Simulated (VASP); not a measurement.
All values below come from PBEsol GGA, VASP's PBE PAW potentials (set 64) (plane waves; VASP).

Input for VASP

**POSCAR**
```
Rb
1
   -1.7587279571     1.7587279571     1.7587279571
    1.7587279571    -1.7587279571     1.7587279571
    1.7587279571     1.7587279571    -1.7587279571
Rb
1
Direct
  0.0000000000   0.0000000000   0.0000000000
```

KPOINTS:
```
K-points
0
Gamma
  15 15 15
```

INCAR:
```
SYSTEM=Rb
PREC=Accurate; ENCUT=500; LREAL=.FALSE.
LASPH=.TRUE.
EDIFF=1E-6; NELM=100; ALGO=Normal
LMAXMIX=4
ISMEAR=1; SIGMA=0.1
GGA=PS
IBRION=2; NSW=40; ISIF=3
EDIFFG=-0.02; PSTRESS=450
LWAVE=.FALSE.; LCHARG=.FALSE.
```

POTCAR, in this order: Rb_sv (PBE.64 set). Program: vasp_std.

The run wrote:

OSZICAR:
```
       N       E                     dE             d eps       ncg     rms          rms(c)
DAV:   1     0.287007029841E+02    0.28701E+02   -0.48447E+03  1936   0.993E+02
DAV:   2     0.182516222572E+01   -0.26876E+02   -0.26550E+02  2656   0.139E+02
DAV:   3     0.145451600673E+01   -0.37065E+00   -0.36134E+00  2264   0.182E+01
DAV:   4     0.144899114604E+01   -0.55249E-02   -0.55043E-02  3008   0.142E+00
DAV:   5     0.144895693384E+01   -0.34212E-04   -0.34094E-04  2344   0.674E-02    0.565E+00
DAV:   6     0.151505070984E+01    0.66094E-01   -0.10631E-01  2176   0.225E+00    0.330E+00
DAV:   7     0.152650221619E+01    0.11452E-01   -0.91408E-02  2824   0.204E+00    0.728E-01
DAV:   8     0.152610616202E+01   -0.39605E-03   -0.43167E-03  2176   0.708E-01    0.686E-02
DAV:   9     0.152615721573E+01    0.51054E-04   -0.18532E-04  2304   0.128E-01    0.358E-02
DAV:  10     0.152615812874E+01    0.91301E-06   -0.79108E-06  2920   0.240E-02
   1 F= 0.76378004E+01 E0= 0.76376681E+01  d E =0.763780E+01
       N       E                     dE             d eps       ncg     rms          rms(c)
DAV:   1    -0.223572264242E+01   -0.37619E+01   -0.13481E+02  2272   0.961E+01    0.166E+01
DAV:   2     0.223221585128E+01    0.44679E+01   -0.60758E+00  2168   0.194E+01    0.671E+00
DAV:   3     0.321884132107E+01    0.98663E+00   -0.53357E+00  2832   0.156E+01    0.684E-01
DAV:   4     0.319686224684E+01   -0.21979E-01   -0.29034E-02  2408   0.190E+00    0.312E-01
DAV:   5     0.318001575188E+01   -0.16846E-01   -0.15407E-02  2264   0.996E-01    0.215E-01
DAV:   6     0.317680949360E+01   -0.32063E-02   -0.48804E-03  2856   0.651E-01    0.123E-01
DAV:   7     0.317690363478E+01    0.94141E-04   -0.19975E-04  2712   0.114E-01    0.170E-02
DAV:   8     0.317690652398E+01    0.28892E-05   -0.50261E-06  2040   0.275E-02    0.408E-03
DAV:   9     0.317690658518E+01    0.61195E-07   -0.35478E-07  1288   0.566E-03
   2 F= 0.76524806E+01 E0= 0.76527702E+01  d E =0.146802E-01
       N       E                     dE             d eps       ncg     rms          rms(c)
DAV:   1     0.119512935707E+01   -0.19818E+01   -0.25750E+01  2184   0.395E+01    0.737E+00
DAV:   2     0.203108585826E+01    0.83596E+00   -0.20593E+00  2208   0.122E+01    0.380E+00
DAV:   3     0.225951730836E+01    0.22843E+00   -0.13908E+00  2760   0.796E+00    0.749E-01
DAV:   4     0.225995462397E+01    0.43732E-03   -0.12061E-02  2024   0.110E+00    0.642E-01
DAV:   5     0.226326398831E+01    0.33094E-02   -0.56574E-02  2776   0.282E+00    0.718E-01
DAV:   6     0.225248764289E+01   -0.10776E-01   -0.92932E-03  2880   0.114E+00    0.168E-01
DAV:   7     0.225195485466E+01   -0.53279E-03   -0.52338E-04  2928   0.263E-01    0.372E-02
DAV:   8     0.225191851701E+01   -0.36338E-04   -0.49052E-05  2896   0.801E-02    0.193E-03
DAV:   9     0.225191835525E+01   -0.16176E-06   -0.12045E-07  1096   0.413E-03
   3 F= 0.74534367E+01 E0= 0.74538620E+01  d E =-.184364E+00
       N       E                     dE             d eps       ncg     rms          rms(c)
DAV:   1     0.226855848641E+01    0.16640E-01   -0.13568E-02  2208   0.912E-01    0.157E-01
DAV:   2     0.226903183494E+01    0.47335E-03   -0.96627E-04  2176   0.274E-01    0.688E-02
DAV:   3     0.226914635879E+01    0.11452E-03   -0.59067E-04  2712   0.165E-01    0.101E-02
DAV:   4     0.226914385491E+01   -0.25039E-05   -0.46802E-06  1952   0.225E-02    0.846E-03
DAV:   5     0.226914231727E+01   -0.15376E-05   -0.15922E-07  1064   0.482E-03    0.712E-03
DAV:   6     0.226913733484E+01   -0.49824E-05   -0.49667E-06  2752   0.231E-02    0.148E-03
DAV:   7     0.226913738921E+01    0.54371E-07   -0.26095E-08   968   0.207E-03
   4 F= 0.74534414E+01 E0= 0.74538809E+01  d E =-.184359E+00
       N       E                     dE             d eps       ncg     rms          rms(c)
DAV:   1     0.224957082538E+01   -0.19567E-01   -0.16233E-02  2192   0.997E-01    0.170E-01
DAV:   2     0.225012185119E+01    0.55103E-03   -0.11607E-03  2152   0.301E-01    0.760E-02
DAV:   3     0.225025926482E+01    0.13741E-03   -0.72509E-04  2720   0.182E-01    0.106E-02
DAV:   4     0.225025812069E+01   -0.11441E-05   -0.59509E-06  1960   0.255E-02    0.867E-03
DAV:   5     0.225025713031E+01   -0.99038E-06   -0.24990E-07  1088   0.596E-03
   5 F= 0.74534467E+01 E0= 0.74538688E+01  d E =0.526706E-05
       N       E                     dE             d eps       ncg     rms          rms(c)
DAV:   1     0.225950670818E+01    0.92486E-02   -0.40780E-03  2480   0.492E-01    0.857E-02
DAV:   2     0.225965179327E+01    0.14509E-03   -0.29108E-04  2376   0.143E-01    0.373E-02
DAV:   3     0.225968482717E+01    0.33034E-04   -0.16793E-04  2752   0.869E-02    0.536E-03
DAV:   4     0.225968395019E+01   -0.87698E-06   -0.93818E-07  1336   0.103E-02
   6 F= 0.74534197E+01 E0= 0.74538532E+01  d E =-.217277E-04
```

OUTCAR:
```
------------------------ aborting loop because EDIFF is reached ----------------------------------------
  FORCE on cell =-STRESS in cart. coord.  units (eV):
  Direction    XX          YY          ZZ          XY          YZ          ZX
  --------------------------------------------------------------------------------------
  Total        5.1963593      5.1963593      5.1963593     -0.0000000      0.0000000      0.0000000
  in kB      450.2273145    450.2273145    450.2273145     -0.0000000      0.0000000      0.0000000
  external PRESSURE =       0.2273145 kB  Pullay stress =     450.0000000 kB
  volume of cell :       18.49
      direct lattice vectors                 reciprocal lattice vectors
    -1.665863098  1.665863098  1.665863098     0.000000000  0.300144712  0.300144712
     1.665863098 -1.665863098  1.665863098     0.300144712  0.000000000  0.300144712
     1.665863098  1.665863098 -1.665863098     0.300144712  0.300144712  0.000000000
 POSITION                                       TOTAL-FORCE (eV/Angst)
 -----------------------------------------------------------------------------------
      1.66586     -1.66586      1.66586         0.000000      0.000000     -0.000000
 -----------------------------------------------------------------------------------
    total drift:                                0.000000     -0.000000      0.000000
  FREE ENERGIE OF THE ION-ELECTRON SYSTEM (eV)
  ---------------------------------------------------
  free  energy   TOTEN  =         2.2596839502 eV

  energy  without entropy=        2.2609846263  energy(sigma->0) =        2.26011751
  enthalpy is  TOTEN    =         7.4534196613 eV   P V=        5.1937357111

 reached required accuracy - stopping structural energy minimisation
```
(Selected blocks of OUTCAR.)

CONTCAR:
```
Rb
   1.00000000000000
    -1.6658630980282696    1.6658630980282698    1.6658630980282696
     1.6658630980282696   -1.6658630980282698    1.6658630980282696
     1.6658630980282696    1.6658630980282698   -1.6658630980282696
  Rb
     1
Direct
     0.0000000000000000    1.0000000000000000    0.0000000000000000
```

File OUTCAR:
```
 val. band max:        7.7373318809   @ k =  -0.2667   0.3333   0.2000

 cond. band min:       7.7691052524   @ k =  -0.4000  -0.4000   0.2000


 Fermi energy:         7.7637946514

 k-point     1 :       0.0000    0.0000    0.0000
  band No.  band energies     occupation
      1     -23.8723      2.00000
      2      -4.0069      2.00000
      3      -4.0069      2.00000
      4      -4.0069      2.00000
      5       6.6011      2.00000
      6      12.1671      0.00000
      7      12.1671      0.00000
      8      12.1671      0.00000

 k-point     2 :       0.0667    0.0000    0.0000
  band No.  band energies     occupation
      1     -23.8129      2.00000
      2      -4.3526      2.00000
      3      -4.0967      2.00000
      4      -4.0176      2.00000
      5       6.9448      2.00000
      6      11.8975      0.00000
      7      12.0568      0.00000
      8      12.4732      0.00000

 k-point     3 :       0.1333    0.0000    0.0000
  band No.  band energies     occupation
      1     -23.6405      2.00000
      2      -5.2406      2.00000
      3      -4.3398      2.00000
      4      -4.0482      2.00000
      5       7.7093      1.78743
      6      11.2488      0.00000
      7      11.6592      0.00000
      8      13.3631      0.00000

 k-point     4 :       0.2000    0.0000    0.0000
  band No.  band energies     occupation
      1     -23.3726      2.00000
      2      -6.3911      2.00000
      3      -4.6730      2.00000
      4      -4.0942      2.00000
      5       8.1105     -0.00001
      6      10.4846      0.00000
      7      11.5706      0.00000
      8      14.7666      0.00000

 k-point     5 :       0.2667    0.0000    0.0000
  band No.  band energies     occupation
      1     -23.0410      2.00000
      2      -7.5761      2.00000
      3      -5.0250      2.00000
      4      -4.1482      2.00000
      5       7.6603      2.05680
      6       9.7730      0.00000
      7      12.4524      0.00000
...
```

Energy and stress use the plane-wave basis of the starting cell.

The crystal is Rb in the bcc structure. This run relaxes it under an external pressure of 45 GPa, where bcc is hypothetical: real rubidium has by then changed to other structures. It's a metal, and the small distance between the printed band edges comes from the k-mesh. Symmetry was kept, so distortions that lower it aren't found.
